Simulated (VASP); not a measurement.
Set up this calculation in VASP 6.6.1, as the native input.

```yaml
Task: single point
Functional: rev-vdW-DF2
Potentials_or_basis: VASP PAW PBE potentials, release 64 (Ni, C)
Cutoff: 520 eV
k_mesh: 12 × 12 × 1
Occupations: fermi-dirac, width 0.05 eV
Spin: collinear spin, ferromagnetic start
Starting_moments: "[1.0, 1.0, 1.0, 1.0, 1.0, 0.0, 0.0] μB"
Further_INCAR_settings: ALGO = Normal; EDIFF = 1e-06; NBANDS = 42
```

The structure of Ni5C2 lies in POSCAR:

```
Ni5C2
1.0
    2.4920000000      0.0000000000      0.0000000000
   -1.2460000000      2.1581353062      0.0000000000
    0.0000000000      0.0000000000     29.1360000000
Ni C
5 2
Direct
    0.0000000000      0.0000000000      0.2230917079
    0.3333333333      0.6666666667      0.2929022515
    0.6666666667      0.3333333333      0.3627127952
    0.0000000000      0.0000000000      0.4325233388
    0.3333333333      0.6666666667      0.5023338825
    0.3333333333      0.6666666667      0.7769082921
    0.6666666667      0.3333333333      0.7769082921
```

The cell was built by a generator and needn't be a form met in nature.

One way to write it, as run:

INCAR

```
SYSTEM = Ni5C2
PREC = Accurate
ENCUT = 520
EDIFF = 1E-6
ISMEAR = -1
SIGMA = 0.05
LREAL = .FALSE.
LASPH = .TRUE.
NELM = 100
ALGO = Normal
ISIF = 2
LWAVE = .FALSE.
LCHARG = .FALSE.
ISPIN = 2
MAGMOM = 1 1 1 1 1 0 0
LORBIT = 11
LMAXMIX = 4
GGA = MK
LUSE_VDW = .TRUE.
AGGAC = 0.0
PARAM1 = 0.1234
PARAM2 = 0.711357
ZAB_VDW = -1.8867
NBANDS = 42
```

KPOINTS

```
regular mesh
0
G
  12 12 1
  0 0 0
```

Potentials or basis: VASP PAW PBE potentials, release 64 (Ni, C).

The run is started by

```sh
$ cat potpaw_PBE.64/Ni/POTCAR potpaw_PBE.64/C/POTCAR > POTCAR
$ mpirun -np 1 vasp_std > vasp.out
```

It gave:

```json
{
  "Largest force": "0.308 eV/Å",
  "Band gap on the k mesh": "none (metal or under the smearing width)",
  "Net moment": "3.30 μB per cell",
  "Site moments": "Ni +0.67, +0.68, +0.66; C -0.00 μB",
  "Valence electrons inside the program's atomic spheres": "Ni 9.18, 9.31; C 2.61"
}
```

Caveat: the PAW data sets were made with another functional, which shifts forces and pressure a little.

Run time: 18 min on 1 thread of Intel(R) Xeon(R) 6975P-C (Granite Rapids), with other jobs on the host, peak memory 0.92 GiB.
